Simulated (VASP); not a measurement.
Level of theory: PBEsol GGA, VASP's PBE PAW potentials (set 64) (plane waves; VASP).

Gaps are without spin-orbit coupling.

The volume per atom is 25.17 Å³/atom and the band gap (over mesh and band path) comes out as 0.98 eV. The smallest direct gap (over mesh and band path) is 0.99 eV.

Q: Which relaxed crystal gives these values?
(A) BN, F-43m (216)
(B) SiO2, P4_12_12 (92)
(C) La2O3, P-3m1 (164)
(D) PbS, Cmcm (63)

A: D, PbS, Cmcm (63)
